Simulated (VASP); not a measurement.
Calculation: PBE GGA with D3 dispersion (Becke-Johnson damping), VASP's PBE PAW potentials (set 64) (plane waves; VASP 6.6.1).

VASP ran on this input.

### INCAR
```
SYSTEM = Ba2N
PREC = Accurate
ENCUT = 520
EDIFF = 1E-6
NELM = 100
ALGO = Normal
LREAL = .FALSE.
LASPH = .TRUE.
ISMEAR = 1
SIGMA = 0.1
GGA = PE
IVDW = 12
LMAXMIX = 4
LWAVE = .FALSE.
LCHARG = .FALSE.
IBRION = 2
ISIF = 3
NSW = 60
EDIFFG = -0.02
```

File KPOINTS:
```
kpoints
0
G
  8 8 8
0 0 0
```

File POSCAR:
```
Ba2N
1
    1.9896064654     1.1486997154     7.4813224800
   -1.9896064654     1.1486997154     7.4813224800
    0.0000000000    -2.2973994309     7.4813224800
Ba N
2 1
Direct
  0.2660930373   0.2660930373   0.2660930373
  0.7339069627   0.7339069627   0.7339069627
  1.0000000000   1.0000000000   1.0000000000
```

POTCAR, in this order: Ba_sv N (PBE.64 set). Program: vasp_std.

Output of the run:

### OSZICAR
```
       N       E                     dE             d eps       ncg     rms          rms(c)
DAV:   1     0.175703689513E+03    0.17570E+03   -0.10942E+04  2080   0.132E+03
DAV:   2    -0.620209437022E+01   -0.18191E+03   -0.18002E+03  2824   0.253E+02
DAV:   3    -0.190199592046E+02   -0.12818E+02   -0.12754E+02  2792   0.761E+01
DAV:   4    -0.194423866555E+02   -0.42243E+00   -0.41929E+00  3432   0.114E+01
DAV:   5    -0.194458127340E+02   -0.34261E-02   -0.34224E-02  2720   0.104E+00    0.123E+01
DAV:   6    -0.140809991142E+02    0.53648E+01   -0.62563E+01  2616   0.327E+01    0.835E+00
DAV:   7    -0.134171752275E+02    0.66382E+00   -0.81735E+00  2280   0.125E+01    0.313E+00
DAV:   8    -0.133055124580E+02    0.11166E+00   -0.10067E+00  2464   0.519E+00    0.109E+00
DAV:   9    -0.133074798162E+02   -0.19674E-02   -0.36879E-02  2736   0.132E+00    0.538E-01
DAV:  10    -0.133105945800E+02   -0.31148E-02   -0.30269E-02  2600   0.944E-01    0.216E-01
DAV:  11    -0.133105516532E+02    0.42927E-04   -0.17717E-02  2648   0.529E-01    0.108E-01
DAV:  12    -0.133102468018E+02    0.30485E-03   -0.46473E-03  2504   0.254E-01    0.321E-02
DAV:  13    -0.133102407164E+02    0.60854E-05   -0.42029E-04  2680   0.949E-02    0.900E-03
DAV:  14    -0.133102419285E+02   -0.12121E-05   -0.13513E-05  2672   0.228E-02    0.816E-03
DAV:  15    -0.133102412383E+02    0.69027E-06   -0.32779E-05  2120   0.210E-02    0.479E-03
DAV:  16    -0.133102407294E+02    0.50882E-06   -0.38516E-06  1888   0.874E-03
   1 F= -.13963670E+02 E0= -.13962855E+02  d E =-.139637E+02
       N       E                     dE             d eps       ncg     rms          rms(c)
DAV:   1    -0.133459727732E+02   -0.35732E-01   -0.85275E-01  2080   0.716E+00    0.927E-01
DAV:   2    -0.133284933805E+02    0.17479E-01   -0.83536E-02  2608   0.176E+00    0.370E-01
DAV:   3    -0.133233045701E+02    0.51888E-02   -0.27698E-02  2696   0.897E-01    0.230E-01
DAV:   4    -0.133218544226E+02    0.14501E-02   -0.10835E-02  2440   0.593E-01    0.709E-02
DAV:   5    -0.133219691518E+02   -0.11473E-03   -0.42519E-04  2760   0.109E-01    0.351E-02
DAV:   6    -0.133220195721E+02   -0.50420E-04   -0.92427E-05  3464   0.595E-02    0.218E-02
DAV:   7    -0.133220259871E+02   -0.64150E-05   -0.18138E-05  2848   0.335E-02    0.273E-03
DAV:   8    -0.133220265116E+02   -0.52449E-06   -0.73704E-07  1408   0.604E-03
   2 F= -.13966410E+02 E0= -.13965560E+02  d E =-.273999E-02
       N       E                     dE             d eps       ncg     rms          rms(c)
DAV:   1    -0.133224454298E+02   -0.41944E-03   -0.14868E-03  2176   0.300E-01    0.385E-02
DAV:   2    -0.133224160197E+02    0.29410E-04   -0.14450E-04  2624   0.726E-02    0.155E-02
DAV:   3    -0.133224074398E+02    0.85800E-05   -0.49330E-05  2768   0.375E-02    0.967E-03
DAV:   4    -0.133224046441E+02    0.27957E-05   -0.18629E-05  2424   0.248E-02    0.296E-03
DAV:   5    -0.133224042946E+02    0.34949E-06   -0.54378E-07  1232   0.458E-03
   3 F= -.13966416E+02 E0= -.13965565E+02  d E =-.274570E-02
       N       E                     dE             d eps       ncg     rms          rms(c)
DAV:   1    -0.133243355815E+02   -0.19309E-02   -0.10773E-01  2080   0.234E+00    0.169E-01
DAV:   2    -0.133234121822E+02    0.92340E-03   -0.25146E-03  2792   0.282E-01    0.938E-02
DAV:   3    -0.133230684325E+02    0.34375E-03   -0.10068E-03  2528   0.185E-01    0.348E-02
DAV:   4    -0.133230426979E+02    0.25735E-04   -0.22693E-04  2832   0.712E-02    0.129E-02
DAV:   5    -0.133230427394E+02   -0.41484E-07   -0.14904E-05  2400   0.218E-02    0.649E-03
DAV:   6    -0.133230435246E+02   -0.78522E-06   -0.12142E-06  1448   0.841E-03
   4 F= -.13966922E+02 E0= -.13966091E+02  d E =-.506583E-03
       N       E                     dE             d eps       ncg     rms          rms(c)
DAV:   1    -0.133235101803E+02   -0.46744E-03   -0.26216E-02  2144   0.115E+00    0.833E-02
DAV:   2    -0.133232867229E+02    0.22346E-03   -0.61982E-04  2800   0.139E-01    0.462E-02
DAV:   3    -0.133232047678E+02    0.81955E-04   -0.24612E-04  2544   0.909E-02    0.180E-02
DAV:   4    -0.133231977325E+02    0.70353E-05   -0.60770E-05  2792   0.368E-02    0.641E-03
DAV:   5    -0.133231979090E+02   -0.17645E-06   -0.34817E-06  1920   0.109E-02
   5 F= -.13967016E+02 E0= -.13966196E+02  d E =-.600628E-03
```

**OUTCAR**
```
------------------------ aborting loop because EDIFF is reached ----------------------------------------
 Edisp (eV)   -0.64382
  FORCE on cell =-STRESS in cart. coord.  units (eV):
  Direction    XX          YY          ZZ          XY          YZ          ZX
  --------------------------------------------------------------------------------------
  Total      -0.00763    -0.00763    -0.01870     0.00000     0.00000     0.00000
  in kB      -0.11744    -0.11744    -0.28793     0.00000     0.00000     0.00000
  external pressure =       -0.17 kB  Pullay stress =        0.00 kB
  volume of cell :      104.03
      direct lattice vectors                 reciprocal lattice vectors
     2.006717755  1.158578920  7.457824320     0.249163092  0.143854392  0.044695788
    -2.006717755  1.158578920  7.457824320    -0.249163092  0.143854392  0.044695788
     0.000000000 -2.317157840  7.457824320     0.000000000 -0.287708785  0.044695788
 POSITION                                       TOTAL-FORCE (eV/Angst)
 -----------------------------------------------------------------------------------
      0.00000     -0.00000      5.95087         0.000000      0.000000     -0.018194
      0.00000     -0.00000     16.42260         0.000000     -0.000000      0.018194
      0.00000      0.00000      0.00000        -0.000000     -0.000000      0.000000
 -----------------------------------------------------------------------------------
    total drift:                                0.000000      0.000000      0.000000
  FREE ENERGIE OF THE ION-ELECTRON SYSTEM (eV)
  ---------------------------------------------------
  free  energy   TOTEN  =       -13.9670161541 eV

  energy  without entropy=      -13.9645566432  energy(sigma->0) =      -13.96619632

 reached required accuracy - stopping structural energy minimisation
```
(Selected blocks of OUTCAR.)

CONTCAR:
```
Ba2N
   1.00000000000000
     2.0067177546778305    1.1585789199504184    7.4578243195691796
    -2.0067177546778305    1.1585789199504184    7.4578243195691796
     0.0000000000000000   -2.3171578400013804    7.4578243195691289
  Ba              N
     2     1
Direct
     0.2659787478059626    0.2659787478059626    0.2659787478059626
     0.7340212521940374    0.7340212521940374    0.7340212521940374
     0.0000000000000000    0.0000000000000000    0.0000000000000000
```

The structure comes from a measured Ba2N entry (R-3m) of the Crystallography Open Database, whose conditions weren't checked. This run relaxes it. Symmetry was kept, so distortions that lower it aren't found. The start is the result of an earlier pass. The electron count is odd and the run is not spin-polarised, which forces a metal.
